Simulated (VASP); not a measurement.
# What spin-orbit coupling changes in MoS2, part 2 of 4

What does spin-orbit coupling change in MoS2, and what does it cost? All runs use PBE. Left out of this account: 1 further run (self-consistent run: a reference on another mesh). The start is a cell from a database of measured crystal structures.

VASP 6.6.1, plane waves and PAW; the level of theory is named at each step.

So far. Step 2 (Band structure (PBE)): The gap is 0.89 eV, indirect, from Γ to a point between the labelled ones.

The database entry behind the starting cell differs from later determinations by our own check (about 0.3 % long), so it need not match the best structure at ambient conditions.

## Step 3: Band structure (PBE + SOC)

This step: PBE, spin-orbit coupling; plane waves and PAW (Mo_sv, S) (VASP 6.6.1).

Levels along the symmetry lines show where the bands peak and cross; KPOINTS_OPT computes them in the converged potential. Spin-orbit coupling needs spinors and the noncollinear program, where each band holds one electron.

INCAR

```
SYSTEM = MoS2
PREC = Accurate
ENCUT = 400
EDIFF = 1E-06
NELM = 100
ISMEAR = -1
SIGMA = 0.05
LREAL = .FALSE.
ALGO = Normal
GGA = PE
LNONCOLLINEAR = .TRUE.
MAGMOM = 0 0 0 0 0 0 0 0 0 0 0 0 0 0 0 0 0 0
NBANDS = 64
GGA_COMPAT = .FALSE.
LASPH = .TRUE.
LSORBIT = .TRUE.
LMAXMIX = 4
LORBIT = 11
LWAVE = .FALSE.
LCHARG = .FALSE.
KPAR = 4
```

POSCAR

```
MoS2
1.0
    3.1690000000      0.0000000000      0.0000000000
   -1.5845000000      2.7444345046      0.0000000000
    0.0000000000      0.0000000000     12.3240000000
Mo S
2 4
Direct
    0.3333333333      0.6666666667      0.2500000000
    0.6666666667      0.3333333333      0.7500000000
    0.3333333333      0.6666666667      0.6230000000
    0.6666666667      0.3333333333      0.1230000000
    0.3333333333      0.6666666667      0.8770000000
    0.6666666667      0.3333333333      0.3770000000
```

KPOINTS

```
Automatic mesh
0
Gamma
8 8 2
0 0 0
```

KPOINTS_OPT

```
Line mode
16
Line-mode
Reciprocal
  0.00000000   0.00000000   0.00000000 GAMMA
  0.50000000   0.00000000   0.00000000 M

  0.50000000   0.00000000   0.00000000 M
  0.33333333   0.33333333   0.00000000 K

  0.33333333   0.33333333   0.00000000 K
  0.00000000   0.00000000   0.00000000 GAMMA

  0.00000000   0.00000000   0.00000000 GAMMA
  0.00000000   0.00000000   0.50000000 A

  0.00000000   0.00000000   0.50000000 A
  0.50000000   0.00000000   0.50000000 L

  0.50000000   0.00000000   0.50000000 L
  0.33333333   0.33333333   0.50000000 H

  0.33333333   0.33333333   0.50000000 H
  0.00000000   0.00000000   0.50000000 A

  0.50000000   0.00000000   0.50000000 L
  0.50000000   0.00000000   0.00000000 M

  0.33333333   0.33333333   0.00000000 K
  0.33333333   0.33333333   0.50000000 H
```

Potentials, in the order of the species: Mo_sv and S (PBE family, release 64).

Launch:

```sh
$ mpirun -np 4 vasp_ncl
```

The program printed:

```text
[... set-up lines as in an earlier step ...]
 entering main loop
       N       E                     dE             d eps       ncg     rms          rms(c)
DAV:   1     0.414245691995E+03    0.41425E+03   -0.25682E+04  2880   0.126E+03
DAV:   2    -0.212681158754E+02   -0.43551E+03   -0.42201E+03  3168   0.362E+02
DAV:   3    -0.461159727446E+02   -0.24848E+02   -0.24522E+02  3224   0.778E+01
DAV:   4    -0.467429498834E+02   -0.62698E+00   -0.62399E+00  3232   0.118E+01
DAV:   5    -0.467598428941E+02   -0.16893E-01   -0.16873E-01  3200   0.185E+00    0.342E+01
DAV:   6    -0.445897909286E+02    0.21701E+01   -0.19913E+01  2816   0.247E+01    0.132E+01
DAV:   7    -0.441456070194E+02    0.44418E+00   -0.85377E+00  2816   0.159E+01    0.823E+00
DAV:   8    -0.438003481371E+02    0.34526E+00   -0.13459E+00  3096   0.670E+00    0.294E+00
DAV:   9    -0.438133203261E+02   -0.12972E-01   -0.16400E-01  3216   0.192E+00    0.134E+00
DAV:  10    -0.438038425966E+02    0.94777E-02   -0.50513E-02  3040   0.133E+00    0.418E-01
DAV:  11    -0.438042743182E+02   -0.43172E-03   -0.25608E-03  3240   0.270E-01    0.254E-01
DAV:  12    -0.438041037536E+02    0.17056E-03   -0.74694E-04  3104   0.155E-01    0.633E-02
DAV:  13    -0.438040913323E+02    0.12421E-04   -0.74614E-05  3240   0.455E-02    0.321E-02
DAV:  14    -0.438041007424E+02   -0.94100E-05   -0.23544E-05  3088   0.248E-02    0.116E-02
DAV:  15    -0.438041019971E+02   -0.12547E-05   -0.14290E-06  2488   0.650E-03    0.864E-03
DAV:  16    -0.438041022498E+02   -0.25270E-06   -0.70096E-07  2072   0.437E-03
   1 F= -.43804102E+02 E0= -.43804101E+02  d E =-.315751E-05  mag=     0.0000     0.0000     0.0000
 Start KPOINTS_OPT (optional k-point list driver)
k-point batch [1-20\144]
       N       E                     dE             ncg
DAV:   1    -0.420062506715E+03   -0.19436E+05     2944
DAV:   2    -0.919288834347E+04   -0.87728E+04     3152
DAV:   3    -0.970909819924E+04   -0.51621E+03     3168
DAV:   4    -0.972645993627E+04   -0.17362E+02     3328
DAV:   5    -0.972696303832E+04   -0.50310E+00     3264
DAV:   6    -0.972697805766E+04   -0.15019E-01     3432
DAV:   7    -0.972697859486E+04   -0.53720E-03     3096
DAV:   8    -0.972697861753E+04   -0.22670E-04     2896
DAV:   9    -0.972697861860E+04   -0.10728E-05     2224
DAV:  10    -0.972697861868E+04   -0.79697E-07     2088
[...]
k-point batch [141-144\144]
       N       E                     dE             ncg
DAV:   1     0.292664829721E+05   -0.78570E+04      608
DAV:   2     0.276309101073E+05   -0.16356E+04      616
DAV:   3     0.275427183142E+05   -0.88192E+02      632
DAV:   4     0.275404417482E+05   -0.22766E+01      640
DAV:   5     0.275403936042E+05   -0.48144E-01      584
DAV:   6     0.275403918477E+05   -0.17565E-02      640
DAV:   7     0.275403917731E+05   -0.74626E-04      560
DAV:   8     0.275403917698E+05   -0.32635E-05      536
DAV:   9     0.275403917697E+05   -0.15686E-06      392
```

It took 7.1 min on 4 MPI ranks of AMD EPYC 7R43, shared host; peak memory 1.9 GiB; 28 min of CPU time.

Parts of OUTCAR (step 3):

```text
 Found     20 irreducible k-points:

   k-points           NKPTS =     20   k-points in BZ     NKDIM =     20   number of bands    NBANDS=     64

   NELECT =      52.0000    total number of electrons

 E-fermi :   7.9185

 k-point     1 :       0.0000    0.0000    0.0000
  band No.  band energies     occupation
    ...
     48       6.3003      1.00000
     49       6.3533      1.00000
     50       6.3533      1.00000
     51       7.4879      0.99982
     52       7.4879      0.99982
     53       9.5510      0.00000
     54       9.5510      0.00000
     55       9.5801      0.00000
     56       9.5801      0.00000
     57       9.6260      0.00000
    ...

 k-point     2 :       0.1250    0.0000    0.0000
  band No.  band energies     occupation
    ...
     48       6.3499      1.00000
     49       6.4403      1.00000
     50       6.4403      1.00000
     51       7.0350      1.00000
     52       7.0350      1.00000
     53       9.2704      0.00000
     54       9.2704      0.00000
     55       9.3903      0.00000
     56       9.3903      0.00000
     57       9.4868      0.00000
    ...

  Total        0.9945124      0.9945124      1.2328234      0.0000000      0.0000000     -0.0000000
  in kB       14.8659947     14.8659947     18.4282737      0.0000000      0.0000000     -0.0000000
  external PRESSURE =      16.0534211 kB  Pullay stress =       0.0000000 kB

 POSITION                                       TOTAL-FORCE (eV/Angst)
 -----------------------------------------------------------------------------------
     -0.00000      1.82962      3.08100        -0.000000      0.000000     -0.000000
      1.58450      0.91481      9.24300         0.000000     -0.000000     -0.000000
     -0.00000      1.82962      7.67785         0.000000     -0.000000      0.071968
      1.58450      0.91481      1.51585        -0.000000     -0.000000      0.071968
     -0.00000      1.82962     10.80815         0.000000      0.000000     -0.071968
      1.58450      0.91481      4.64615        -0.000000      0.000000     -0.071968
 -----------------------------------------------------------------------------------
    total drift:                                0.000000     -0.000000      0.000000

  FREE ENERGIE OF THE ION-ELECTRON SYSTEM (eV)
  ---------------------------------------------------
  free  energy   TOTEN  =       -43.8041022498 eV

  energy  without entropy=      -43.8040990923  energy(sigma->0) =      -43.80410067

 Spin-Orbit-Coupling matrix elements
 Ion:    1  E_soc:     -0.1916588
 Ion:    2  E_soc:     -0.1916588
 Ion:    3  E_soc:     -0.0022616
 Ion:    4  E_soc:     -0.0022616
 Ion:    5  E_soc:     -0.0022616
 Ion:    6  E_soc:     -0.0022616

 total charge
# of ion       s       p       d       tot
------------------------------------------
    1        2.291   6.222   3.944  12.457
    2        2.291   6.222   3.944  12.457
    3        1.365   2.337   0.000   3.702
    4        1.365   2.337   0.000   3.702
    5        1.365   2.337   0.000   3.702
    6        1.365   2.337   0.000   3.702
--------------------------------------------------
tot         10.042  21.794   7.888  39.723

 magnetization (x)
# of ion       s       p       d       tot
------------------------------------------
    1        0.000  -0.000   0.000  -0.000
    2        0.000   0.000   0.000   0.000
    3        0.000   0.000   0.000   0.000
    4        0.000  -0.000   0.000  -0.000
    5       -0.000  -0.000   0.000  -0.000
    6        0.000  -0.000   0.000  -0.000
--------------------------------------------------
tot          0.000  -0.000   0.000  -0.000

 magnetization (y)
# of ion       s       p       d       tot
------------------------------------------
    1       -0.000   0.000  -0.000  -0.000
    2       -0.000   0.000  -0.000  -0.000
    3        0.000   0.000   0.000   0.000
    4        0.000   0.000   0.000   0.000
    5        0.000   0.000   0.000   0.000
    6        0.000   0.000   0.000   0.000
--------------------------------------------------
tot         -0.000   0.000  -0.000  -0.000

 magnetization (z)
# of ion       s       p       d       tot
------------------------------------------
    1        0.000   0.000   0.000   0.000
    2        0.000   0.000   0.000   0.000
    3        0.000   0.000   0.000   0.000
    4        0.000   0.000   0.000   0.000
    5        0.000   0.000   0.000   0.000
    6        0.000   0.000   0.000   0.000
--------------------------------------------------
tot          0.000   0.000   0.000   0.000

[... 8 parts as in an earlier step ...]

[... 5 further parts left out ...]
```

Numbers from this step:

```
SCF cycles                        : 16
bands                             : 64
free energy (TOTEN)               : -43.80 eV
Fermi energy                      : 7.918 eV
pressure                          : 1.605 GPa
least gap on mesh and path        : 0.8816 eV
least direct gap on mesh and path : 1.625 eV
```

On-site spin-orbit energy by atom:

```
atom  on-site spin-orbit energy (eV)
 Mo1                          -0.192
 Mo2                          -0.192
  S3                          -0.002
  S4                          -0.002
  S5                          -0.002
  S6                          -0.002
```

The electronic bands at the labelled points (eV, zero at the valence-band top; v1 is the highest filled band, c1 the lowest empty one):

```
          point     v4     v3     v2     v1    c1    c2    c3    c4
              Γ  -1.13  -1.13   0.00   0.00  2.06  2.06  2.09  2.09
0.47 of the way  -1.39  -1.39  -1.27  -1.27  1.23  1.23  1.64  1.64
              M  -1.38  -1.38  -1.26  -1.26  1.60  1.60  1.65  1.65
0.47 of the way  -1.11  -1.11  -0.90  -0.90  1.48  1.48  1.61  1.61
              K  -0.79  -0.79  -0.57  -0.57  1.06  1.06  1.06  1.06
0.47 of the way  -1.51  -1.51  -1.43  -1.43  0.88  0.88  1.65  1.65
              Γ  -1.13  -1.13   0.00   0.00  2.06  2.06  2.09  2.09
0.53 of the way  -0.60  -0.60  -0.07  -0.07  2.06  2.07  2.08  2.08
              A  -0.27  -0.27  -0.27  -0.27  2.07  2.07  2.07  2.07
0.53 of the way  -1.45  -1.45  -1.45  -1.45  1.56  1.56  1.56  1.56
              L  -1.32  -1.32  -1.32  -1.32  1.62  1.62  1.62  1.62
0.47 of the way  -1.05  -1.05  -0.94  -0.94  1.52  1.52  1.57  1.57
              H  -0.76  -0.76  -0.61  -0.61  1.06  1.06  1.06  1.06
0.53 of the way  -1.45  -1.45  -1.38  -1.38  1.22  1.22  1.29  1.29
              A  -0.27  -0.27  -0.27  -0.27  2.07  2.07  2.08  2.08
      jump to L  -1.32  -1.32  -1.32  -1.32  1.62  1.62  1.62  1.62
0.47 of the way  -1.36  -1.36  -1.28  -1.28  1.61  1.61  1.64  1.64
              M  -1.38  -1.38  -1.26  -1.26  1.60  1.60  1.65  1.65
      jump to K  -0.79  -0.79  -0.57  -0.57  1.06  1.06  1.06  1.06
0.47 of the way  -0.77  -0.77  -0.59  -0.59  1.06  1.06  1.06  1.06
              H  -0.76  -0.76  -0.61  -0.61  1.06  1.06  1.06  1.06
```

Of the projections kept (Mo, S), the largest for each band there; the rest of the weight can lie on other orbitals:

```
point       v4       v3       v2       v1       c1       c2       c3       c4
    Γ  Mo 0.85  Mo 0.85  Mo 0.71  Mo 0.71  Mo 0.50  Mo 0.50   S 0.52   S 0.52
    M  Mo 0.59  Mo 0.59  Mo 0.72  Mo 0.72  Mo 0.97  Mo 0.97  Mo 0.96  Mo 0.96
    K  Mo 0.86  Mo 0.86  Mo 0.83  Mo 0.83  Mo 0.92  Mo 0.92  Mo 0.92  Mo 0.92
    Γ  Mo 0.85  Mo 0.85  Mo 0.71  Mo 0.71  Mo 0.50  Mo 0.50   S 0.52   S 0.52
    A  Mo 0.65  Mo 0.65  Mo 0.65  Mo 0.65   S 0.51   S 0.51   S 0.51   S 0.51
    L  Mo 0.68  Mo 0.68  Mo 0.68  Mo 0.68  Mo 0.96  Mo 0.96  Mo 0.96  Mo 0.96
```

Force by atom:

```
atom  x (eV/Å)  y (eV/Å)  z (eV/Å)    size
 Mo1    0.0000    0.0000    0.0000  0.0000
 Mo2    0.0000    0.0000    0.0000  0.0000
  S3    0.0000    0.0000    0.0720  0.0720
  S4    0.0000    0.0000    0.0720  0.0720
  S5    0.0000    0.0000   -0.0720  0.0720
  S6    0.0000    0.0000   -0.0720  0.0720
```

The gap is 0.88 eV, indirect, from Γ to a point between the labelled ones. Spin-orbit coupling moves it by -0.01 eV. The run took 3.6 times the core time, with 64 spinor bands against 42.

The path shows an indirect gap of 0.88 eV (valence top at Γ, conduction bottom between K and Γ). The least direct gap is 1.62 eV.

## Step 4: Total and projected DOS (PBE)

This step: PBE; plane waves and PAW (Mo_sv, S) (VASP 6.6.1).

Here the states are counted by energy and projected on the atoms.

INCAR

```
SYSTEM = MoS2
PREC = Accurate
ENCUT = 400
EDIFF = 1E-06
NELM = 100
ISMEAR = -5
SIGMA = 0.05
LREAL = .FALSE.
ALGO = Normal
GGA = PE
NBANDS = 42
LASPH = .TRUE.
LORBIT = 11
LWAVE = .FALSE.
LCHARG = .FALSE.
KPAR = 4
NEDOS = 2001
```

POSCAR is that of step 3.

KPOINTS is that of step 3.

Launch:

```sh
$ mpirun -np 4 vasp_std
```

The program printed:

```text
[... set-up lines as in an earlier step ...]
 entering main loop
       N       E                     dE             d eps       ncg     rms          rms(c)
DAV:   1     0.368665723929E+03    0.36867E+03   -0.24989E+04  1848   0.956E+02
DAV:   2    -0.292775200169E+02   -0.39794E+03   -0.38057E+03  2026   0.292E+02
DAV:   3    -0.463101572028E+02   -0.17033E+02   -0.16774E+02  2046   0.570E+01
DAV:   4    -0.465599088403E+02   -0.24975E+00   -0.24946E+00  2054   0.719E+00
DAV:   5    -0.465640224710E+02   -0.41136E-02   -0.41124E-02  2076   0.914E-01    0.338E+01
DAV:   6    -0.444070617706E+02    0.21570E+01   -0.91003E+00  1816   0.188E+01    0.123E+01
DAV:   7    -0.439973043763E+02    0.40976E+00   -0.38684E+00  1736   0.124E+01    0.828E+00
DAV:   8    -0.436075418089E+02    0.38976E+00   -0.63395E-01  1778   0.536E+00    0.260E+00
DAV:   9    -0.436132862520E+02   -0.57444E-02   -0.74650E-02  2044   0.115E+00    0.124E+00
DAV:  10    -0.436075737710E+02    0.57125E-02   -0.19442E-02  1842   0.841E-01    0.295E-01
DAV:  11    -0.436077072266E+02   -0.13346E-03   -0.12703E-03  2020   0.160E-01    0.125E-01
DAV:  12    -0.436075710835E+02    0.13614E-03   -0.26460E-04  1876   0.811E-02    0.672E-02
DAV:  13    -0.436075859260E+02   -0.14843E-04   -0.10052E-04  1838   0.426E-02    0.921E-03
DAV:  14    -0.436075878962E+02   -0.19702E-05   -0.71113E-06  1854   0.108E-02    0.938E-03
DAV:  15    -0.436075883984E+02   -0.50223E-06   -0.18477E-06  1590   0.562E-03
   1 F= -.43607588E+02 E0= -.43607588E+02  d E =0.000000E+00
```

Elapsed: 27 s, on 4 MPI ranks; peak memory 0.79 GiB.

From OUTCAR (step 4):

```text
 Found     20 irreducible k-points:

   NELECT =      52.0000    total number of electrons

 E-fermi :   7.4971

 k-point     1 :       0.0000    0.0000    0.0000
  band No.  band energies     occupation
    ...
     22       5.3693      2.00000
     23       5.3693      2.00000
     24       6.3006      2.00000
     25       6.3484      2.00000
     26       7.4855      2.00000
     27       9.5947      0.00000
     28       9.5947      0.00000
     29       9.6232      0.00000
     30       9.6232      0.00000
     31       9.7586      0.00000
    ...

  Total        0.9807426      0.9807426      1.2212213      0.0000000     -0.0000000      0.0000000
  in kB       14.6601645     14.6601645     18.2548446      0.0000000     -0.0000000      0.0000000
  external PRESSURE =      15.8583912 kB  Pullay stress =       0.0000000 kB

 POSITION                                       TOTAL-FORCE (eV/Angst)
 -----------------------------------------------------------------------------------
     -0.00000      1.82962      3.08100         0.000000     -0.000000      0.000000
      1.58450      0.91481      9.24300        -0.000000      0.000000      0.000000
     -0.00000      1.82962      7.67785         0.000000     -0.000000      0.074530
      1.58450      0.91481      1.51585         0.000000     -0.000000      0.074530
     -0.00000      1.82962     10.80815        -0.000000      0.000000     -0.074530
      1.58450      0.91481      4.64615        -0.000000      0.000000     -0.074530
 -----------------------------------------------------------------------------------
    total drift:                               -0.000000      0.000000     -0.000000

  FREE ENERGIE OF THE ION-ELECTRON SYSTEM (eV)
  ---------------------------------------------------
  free  energy   TOTEN  =       -43.6075883984 eV

  energy  without entropy=      -43.6075883984  energy(sigma->0) =      -43.60758840

[... 16 parts as in an earlier step ...]
```

The gap is read on the k-mesh alone, so it is an upper bound where the band edges lie off the mesh.

This step gave:

```yaml
scf_cycles: 15
bands: 42
free_energy_toten: -43.61 eV
fermi_energy: 7.497 eV
pressure: 1.586 GPa
conduction_bottom_at_k: 0.25, 0.125, 0
least_direct_gap_at_k: 0.375, 0.25, 0
gap_on_the_k_mesh: 0.9937 eV
least_direct_gap_on_the_k_mesh: 1.935 eV
```

The density of states has structure finer than the step of the table below, so its rows give means over 0.5 eV, whole bins alone (the curve runs from -12.0 to 2.35 eV). Peaks (eV: height): total -3.75: 9.75, -2.64: 12.5, 1.64: 9.44, 2.11: 11.8; Mo d -2.56: 3.45, -1.45: 4.11, 1.64: 6.15, 2.11: 6.36; S p -5.65: 2.98, -3.75: 3.34, -2.64: 4.78, -2.01: 3.01; Mo p -5.65: 0.140, -4.46: 0.145, -2.64: 0.311, -2.01: 0.210; S s -5.57: 0.108, -4.46: 0.291, -2.64: 0.153, 2.11: 0.116.

States under -12.0 eV and over 2.3 eV are left out. The density of states by energy, zero at the valence-band top; means over each step; values in states/eV/cell:

```
energy (eV)    total    Mo d      S p     Mo p     S s     Mo s
       -7.5        0       0        0        0       0        0
       -7.0  0.00462  6.4e-4  0.00126   1.2e-5  1.1e-4   4.1e-4
       -6.5     1.24   0.183    0.377   0.0135  0.0162   0.0838
       -6.0     5.72    1.18     1.74   0.0758  0.0503    0.227
       -5.5     4.77   0.954     1.59   0.0780  0.0611   0.0981
       -5.0     2.63   0.550    0.876   0.0440  0.0656   0.0527
       -4.5     6.18    1.28     1.98    0.114   0.228    0.222
       -4.0     5.73    1.55     1.96   0.0833  0.0998   0.0926
       -3.5     5.02    1.60     1.71   0.0730  0.0489   0.0266
       -3.0     3.23   0.977     1.11   0.0656  0.0304   0.0109
       -2.5     7.72    1.87     3.05    0.175  0.0978   0.0307
       -2.0     4.65   0.601     2.19    0.151  0.0534  0.00774
       -1.5     5.02    2.34     1.09   0.0895  0.0477   0.0287
       -1.0     3.56    1.83    0.713   0.0452  0.0275   0.0219
       -0.5    0.482   0.232    0.116  0.00265  0.0107  0.00773
        0.0   0.0251  0.0128  0.00570   2.7e-5  6.8e-4   5.4e-4
        0.5        0       0        0        0       0        0
        1.0    0.780   0.464    0.103  0.00389  0.0107  0.00701
        1.5     6.87    4.34    0.975   0.0358  0.0669   0.0444
        2.0     8.98    5.06     1.72   0.0493   0.103   0.0571
```

Force by atom:

```
atom  x (eV/Å)  y (eV/Å)  z (eV/Å)    size
 Mo1    0.0000    0.0000    0.0000  0.0000
 Mo2    0.0000    0.0000    0.0000  0.0000
  S3    0.0000    0.0000    0.0745  0.0745
  S4    0.0000    0.0000    0.0745  0.0745
  S5    0.0000    0.0000   -0.0745  0.0745
  S6    0.0000    0.0000   -0.0745  0.0745
```

The gap on this mesh is 0.99 eV, over the 0.89 eV of the band run, since this mesh misses a band edge. In the top eV of the valence band the largest shares in the PAW spheres are Mo d 52 % and S p 21 %; in the lowest eV of the conduction band, Mo d 61 % and S p 16 %. The rest lies in smaller channels or between the spheres.

[end of part 2 of 4]

[Lines on the potential files, build, host, timing and source positions are cut from VASP's logs without a mark.]

[Logs are printed without paths, hosts, clocks, repeated set-up lines and the standing remarks that a program may print on its own settings, such as how far it seeks lower states.]

[Hosts, paths, dates, database ids (printed as entryN), source tags and the programs' standing remarks are cut or masked in the printed files.]

[A measured line is paired with the nearest computed mode of its activity, which favours agreement.]

[In band tables of VASP the shares of atoms and orbitals are scaled to a sum of 1 inside the atoms' spheres.]
